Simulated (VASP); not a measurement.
All values below come from r2SCAN meta-GGA, VASP's PBE PAW potentials (set 64) (plane waves; VASP).

A VASP calculation is set up with these files.

**POSCAR**
```
O2
1.0
  1.6749500000   0.9670330000   3.7320000000
 -1.6749500000   0.9670330000   3.7320000000
  0.0000000000  -1.9340660000   3.7320000000
O
2
direct
  0.9453900000   0.9453900000   0.9453900000
  0.0546100000   0.0546100000   0.0546100000
```

KPOINTS:
```
Automatic mesh
0
Gamma
8 8 8
```

INCAR:
```
ALGO  =  Normal
EDIFF  =  1E-6
EDIFFG  =  -0.01
ENCUT  =  520
IBRION  =  2
ISIF  =  3
ISMEAR  =  0
ISPIN  =  2
LASPH  =  .TRUE.
LCHARG  =  .FALSE.
LMIXTAU  =  .TRUE.
LORBIT  =  10
LREAL  =  .FALSE.
LWAVE  =  .FALSE.
METAGGA  =  R2SCAN
NELM  =  100
NSW  =  60
PREC  =  Accurate
SIGMA  =  0.05
SYSTEM  =  O2
```

POTCAR, in this order: O (PBE.64 set). Program: vasp_std. The INCAR's line for the spin-polarised start is left out here.

The run wrote:

### OUTCAR
```
 ion  position               nearest neighbor table
   1  0.945  0.945  0.945-   2 1.22
   2  0.055  0.055  0.055-   1 1.22
  LATTYP: Found a trigonal (rhomboedric) cell.
 ALAT       =     4.2033836758
 COS(alpha) =     0.6824327386
 Subroutine PRICEL returns:
 Original cell was already a primitive cell.
 Subroutine GETGRP returns: Found 12 space group operations
The static configuration has the point symmetry D_3d.
The dynamic configuration has the point symmetry D_3d.
The overall configuration has the point symmetry D_3d.
 Subroutine INISYM returns: Found 12 space group operations
 Subroutine IBZKPT returns following result:
 Found     65 irreducible k-points:

 Following reciprocal coordinates:
            Coordinates               Weight
  0.000000  0.000000  0.000000      1.000000
  0.125000  0.000000 -0.000000      6.000000
  0.250000  0.000000 -0.000000      6.000000
  0.375000  0.000000 -0.000000      6.000000
  0.500000  0.000000 -0.000000      3.000000
  0.125000  0.125000 -0.000000      6.000000
  0.250000  0.125000 -0.000000     12.000000
  0.375000  0.125000 -0.000000     12.000000
  0.500000  0.125000 -0.000000     12.000000
 -0.375000  0.125000  0.000000     12.000000
 -0.250000  0.125000  0.000000     12.000000
 -0.125000  0.125000  0.000000      6.000000
  0.250000  0.250000 -0.000000      6.000000
  0.375000  0.250000 -0.000000     12.000000
  0.500000  0.250000 -0.000000     12.000000
 -0.375000  0.250000  0.000000     12.000000
 -0.250000  0.250000  0.000000      6.000000
  0.375000  0.375000 -0.000000      6.000000
  0.500000  0.375000  0.000000     12.000000
 -0.375000  0.375000  0.000000      6.000000
  0.500000  0.500000 -0.000000      3.000000
  0.125000  0.125000  0.125000      2.000000
...
```

### OSZICAR
```
       N       E                     dE             d eps       ncg     rms          rms(c)
DAV:   1     0.401932294375E+02    0.40193E+02   -0.57449E+03  2900   0.917E+02
DAV:   2    -0.138804141060E+02   -0.54074E+02   -0.51805E+02  3795   0.193E+02
DAV:   3    -0.162462958428E+02   -0.23659E+01   -0.23455E+01  3598   0.402E+01
DAV:   4    -0.162576734150E+02   -0.11378E-01   -0.11375E-01  3016   0.302E+00
DAV:   5    -0.162577484552E+02   -0.75040E-04   -0.75039E-04  3377   0.217E-01    0.658E+00
DAV:   6    -0.124284265067E+02    0.38293E+01   -0.23868E+00  3127   0.170E+01    0.293E+00
DAV:   7    -0.115339093143E+02    0.89452E+00   -0.43104E-01  3016   0.792E+00    0.163E+00
DAV:   8    -0.124957222446E+02   -0.96181E+00   -0.34768E-01  2860   0.535E+00    0.642E-01
DAV:   9    -0.118806277024E+02    0.61509E+00   -0.12328E-01  2876   0.383E+00    0.294E-01
DAV:  10    -0.118941680183E+02   -0.13540E-01   -0.15860E-02  2866   0.157E+00    0.136E-01
DAV:  11    -0.118907710548E+02    0.33970E-02   -0.50182E-03  2866   0.949E-01    0.485E-02
DAV:  12    -0.118972120449E+02   -0.64410E-02   -0.13978E-03  2899   0.492E-01    0.167E-02
DAV:  13    -0.118974980250E+02   -0.28598E-03   -0.12214E-04  3187   0.133E-01    0.613E-03
DAV:  14    -0.118974928620E+02    0.51629E-05   -0.15668E-05  2899   0.459E-02    0.380E-03
DAV:  15    -0.118975050852E+02   -0.12223E-04   -0.11924E-05  2860   0.458E-02    0.161E-03
DAV:  16    -0.118975081953E+02   -0.31101E-05   -0.11343E-06  2905   0.143E-02    0.905E-04
DAV:  17    -0.118975081864E+02    0.88985E-08   -0.10466E-07  2330   0.401E-03
   1 F= -.11897508E+02 E0= -.11897508E+02  d E =-.118975E+02  mag=     2.0000
       N       E                     dE             d eps       ncg     rms          rms(c)
DAV:   1    -0.118967251346E+02    0.78306E-03   -0.84809E-02  2860   0.279E+00    0.146E-01
DAV:   2    -0.118961881685E+02    0.53697E-03   -0.14568E-03  3175   0.445E-01    0.690E-02
DAV:   3    -0.118962427158E+02   -0.54547E-04   -0.86409E-04  2890   0.355E-01    0.326E-02
DAV:   4    -0.118964525604E+02   -0.20984E-03   -0.22990E-04  2866   0.187E-01    0.122E-02
DAV:   5    -0.118964585723E+02   -0.60119E-05   -0.63730E-05  2884   0.917E-02    0.601E-03
DAV:   6    -0.118964880887E+02   -0.29516E-04   -0.14409E-05  2866   0.455E-02    0.143E-03
DAV:   7    -0.118964895260E+02   -0.14372E-05   -0.12617E-06  2956   0.136E-02    0.883E-04
DAV:   8    -0.118964897031E+02   -0.17715E-06   -0.21608E-07  2486   0.548E-03
   2 F= -.11896490E+02 E0= -.11896490E+02  d E =0.101848E-02  mag=     2.0000
       N       E                     dE             d eps       ncg     rms          rms(c)
DAV:   1    -0.118976913633E+02   -0.12018E-02   -0.66595E-02  2860   0.247E+00    0.130E-01
DAV:   2    -0.118973074963E+02    0.38387E-03   -0.11436E-03  3132   0.394E-01    0.615E-02
DAV:   3    -0.118973252296E+02   -0.17733E-04   -0.66882E-04  2881   0.313E-01    0.290E-02
DAV:   4    -0.118974983133E+02   -0.17308E-03   -0.18437E-04  2860   0.169E-01    0.109E-02
DAV:   5    -0.118975003270E+02   -0.20137E-05   -0.50586E-05  2890   0.817E-02    0.555E-03
DAV:   6    -0.118975238156E+02   -0.23489E-04   -0.11974E-05  2878   0.415E-02    0.133E-03
DAV:   7    -0.118975249222E+02   -0.11065E-05   -0.98903E-07  2962   0.121E-02    0.801E-04
DAV:   8    -0.118975250491E+02   -0.12689E-06   -0.18451E-07  2332   0.503E-03
   3 F= -.11897525E+02 E0= -.11897525E+02  d E =-.168626E-04  mag=     2.0000
       N       E                     dE             d eps       ncg     rms          rms(c)
DAV:   1    -0.118978386597E+02   -0.31374E-03   -0.77279E-03  2860   0.884E-01    0.114E-01
DAV:   2    -0.118975823469E+02    0.25631E-03   -0.47153E-04  2860   0.205E-01    0.439E-02
DAV:   3    -0.118975528376E+02    0.29509E-04   -0.23043E-04  2884   0.151E-01    0.107E-02
DAV:   4    -0.118975687528E+02   -0.15915E-04   -0.21575E-05  2860   0.580E-02    0.341E-03
DAV:   5    -0.118975704795E+02   -0.17267E-05   -0.31065E-06  2860   0.214E-02    0.187E-03
DAV:   6    -0.118975711414E+02   -0.66193E-06   -0.69498E-07  2884   0.105E-02
   4 F= -.11897571E+02 E0= -.11897571E+02  d E =-.460923E-04  mag=     2.0000
       N       E                     dE             d eps       ncg     rms          rms(c)
DAV:   1    -0.119001134496E+02   -0.25430E-02   -0.69741E-02  2860   0.266E+00    0.344E-01
DAV:   2    -0.118977916961E+02    0.23218E-02   -0.42439E-03  2860   0.617E-01    0.132E-01
DAV:   3    -0.118975367239E+02    0.25497E-03   -0.20633E-03  2887   0.452E-01    0.323E-02
DAV:   4    -0.118976647153E+02   -0.12799E-03   -0.19287E-04  2860   0.172E-01    0.103E-02
DAV:   5    -0.118976778738E+02   -0.13158E-04   -0.28041E-05  2860   0.643E-02    0.561E-03
DAV:   6    -0.118976828533E+02   -0.49795E-05   -0.62565E-06  2890   0.314E-02    0.132E-03
DAV:   7    -0.118976846923E+02   -0.18390E-05   -0.11890E-06  2905   0.110E-02    0.530E-04
DAV:   8    -0.118976848207E+02   -0.12843E-06   -0.11987E-07  2226   0.395E-03
   5 F= -.11897685E+02 E0= -.11897685E+02  d E =-.159772E-03  mag=     2.0000
       N       E                     dE             d eps       ncg     rms          rms(c)
DAV:   1    -0.119077140507E+02   -0.10029E-01   -0.28008E-01  2860   0.533E+00    0.690E-01
DAV:   2    -0.118982639496E+02    0.94501E-02   -0.17012E-02  2860   0.124E+00    0.265E-01
DAV:   3    -0.118972919251E+02    0.97202E-03   -0.82108E-03  2909   0.901E-01    0.648E-02
DAV:   4    -0.118977213853E+02   -0.42946E-03   -0.76590E-04  2860   0.342E-01    0.208E-02
DAV:   5    -0.118977733606E+02   -0.51975E-04   -0.11311E-04  2860   0.130E-01    0.112E-02
DAV:   6    -0.118977914330E+02   -0.18072E-04   -0.25023E-05  2890   0.628E-02    0.262E-03
DAV:   7    -0.118977983463E+02   -0.69134E-05   -0.47720E-06  2950   0.221E-02    0.106E-03
DAV:   8    -0.118977987275E+02   -0.38114E-06   -0.46367E-07  2886   0.776E-03
   6 F= -.11897799E+02 E0= -.11897799E+02  d E =-.273678E-03  mag=     2.0000
       N       E                     dE             d eps       ncg     rms          rms(c)
DAV:   1    -0.118979021686E+02   -0.10382E-03   -0.26022E-03  3180   0.541E-01    0.690E-02
DAV:   2    -0.118978187391E+02    0.83429E-04   -0.16926E-04  2860   0.119E-01    0.264E-02
DAV:   3    -0.118978102142E+02    0.85249E-05   -0.71785E-05  3081   0.856E-02    0.670E-03
DAV:   4    -0.118978144011E+02   -0.41869E-05   -0.50622E-06  2860   0.297E-02    0.229E-03
DAV:   5    -0.118978148254E+02   -0.42434E-06   -0.56195E-07  2890   0.948E-03
   7 F= -.11897815E+02 E0= -.11897815E+02  d E =-.160979E-04  mag=     2.0000
       N       E                     dE             d eps       ncg     rms          rms(c)
DAV:   1    -0.118978204050E+02   -0.60039E-05   -0.12701E-04  3209   0.120E-01    0.154E-02
DAV:   2    -0.118978162126E+02    0.41923E-05   -0.79617E-06  2860   0.256E-02    0.590E-03
DAV:   3    -0.118978158371E+02    0.37549E-06   -0.33657E-06  3084   0.181E-02
   8 F= -.11897816E+02 E0= -.11897816E+02  d E =-.171097E-04  mag=     2.0000
```

### OUTCAR
```
------------------------ aborting loop because EDIFF is reached ----------------------------------------
  FORCE on cell =-STRESS in cart. coord.  units (eV):
  Direction    XX          YY          ZZ          XY          YZ          ZX
  --------------------------------------------------------------------------------------
  Total       -0.0042685     -0.0042685     -0.0045699      0.0000000      0.0000000      0.0000000
  in kB       -0.1922083     -0.1922084     -0.2057778      0.0000000      0.0000000      0.0000000
  external PRESSURE =      -0.1967315 kB  Pullay stress =       0.0000000 kB
  volume of cell :       35.58
      direct lattice vectors                 reciprocal lattice vectors
     1.663640942  0.960503709  3.711149149     0.300545621  0.173520066  0.089819439
    -1.663640942  0.960503709  3.711149149    -0.300545621  0.173520066  0.089819439
     0.000000000 -1.921007418  3.711149149     0.000000000 -0.347040131  0.089819439
 POSITION                                       TOTAL-FORCE (eV/Angst)
 -----------------------------------------------------------------------------------
      0.00000      0.00000     10.52178        -0.000000     -0.000000     -0.004731
      0.00000      0.00000      0.61167         0.000000      0.000000      0.004731
 -----------------------------------------------------------------------------------
    total drift:                                0.000000      0.000000     -0.000000
  FREE ENERGIE OF THE ION-ELECTRON SYSTEM (eV)
  ---------------------------------------------------
  free  energy   TOTEN  =       -11.8978158371 eV

  energy  without entropy=      -11.8978158371  energy(sigma->0) =      -11.89781584

 total charge

# of ion       s       p       d       tot
------------------------------------------
    1        1.615   3.299   0.000   4.914
    2        1.615   3.299   0.000   4.914
--------------------------------------------------
tot          3.230   6.599   0.000   9.829

 magnetization (x)

# of ion       s       p       d       tot
------------------------------------------
    1        0.015   0.818   0.000   0.833
    2        0.015   0.818   0.000   0.833
--------------------------------------------------
tot          0.030   1.636   0.000   1.666

 reached required accuracy - stopping structural energy minimisation
```
(Selected blocks of OUTCAR.)

**CONTCAR**
```
O2
   1.00000000000000
     1.6636409422366425    0.9605037090820887    3.7111491493259505
    -1.6636409422366425    0.9605037090820887    3.7111491493259505
     0.0000000000000000   -1.9210074181641774    3.7111491493259505
  O
     2
Direct
     0.9450601729227583    0.9450601729227583    0.9450601729227583
     0.0549398270772418    0.0549398270772418    0.0549398270772418
```

### OUTCAR
```
 val. band max:       -3.2678559745   @ k =   0.5000   0.5000   0.5000

 cond. band min:      -0.9433264630   @ k =   0.5000   0.5000  -0.0000


 Fermi energy:        -2.9856710909

 spin component 1

 k-point     1 :       0.0000    0.0000    0.0000
  band No.  band energies     occupation
      1     -30.4286      1.00000
      2     -17.9748      1.00000
      3     -10.6300      1.00000
      4      -9.8438      1.00000
      5      -9.8438      1.00000
      6      -3.4113      1.00000
      7      -3.4113      1.00000
      8       4.6535      0.00000
      9       8.3952      0.00000
     10      12.0189      0.00000
     11      14.1502      0.00000

 k-point     2 :       0.1250    0.0000   -0.0000
  band No.  band energies     occupation
      1     -30.4152      1.00000
      2     -17.9736      1.00000
      3     -10.6111      1.00000
      4      -9.9180      1.00000
      5      -9.8646      1.00000
      6      -3.4780      1.00000
      7      -3.4414      1.00000
      8       4.9682      0.00000
      9       8.3484      0.00000
     10      11.9962      0.00000
     11      14.3946      0.00000

 k-point     3 :       0.2500    0.0000   -0.0000
  band No.  band energies     occupation
      1     -30.3828      1.00000
      2     -17.9703      1.00000
      3     -10.5992      1.00000
      4     -10.0569      1.00000
      5      -9.9141      1.00000
      6      -3.6326      1.00000
      7      -3.5135      1.00000
      8       5.7847      0.00000
      9       8.2585      0.00000
     10      12.2258      0.00000
     11      12.4980      0.00000

 k-point     4 :       0.3750    0.0000   -0.0000
  band No.  band energies     occupation
      1     -30.3503      1.00000
      2     -17.9666      1.00000
      3     -10.6600      1.00000
      4     -10.1149      1.00000
      5      -9.9629      1.00000
      6      -3.7782      1.00000
      7      -3.5848      1.00000
...
```

The run has a spin-polarised start. Other spin orders were not tried in this run.

The structure comes from a computed database's O2 entry (R-3m); how it stands against other phases isn't given here. This run relaxes it. Symmetry was kept, so distortions that lower it aren't found.
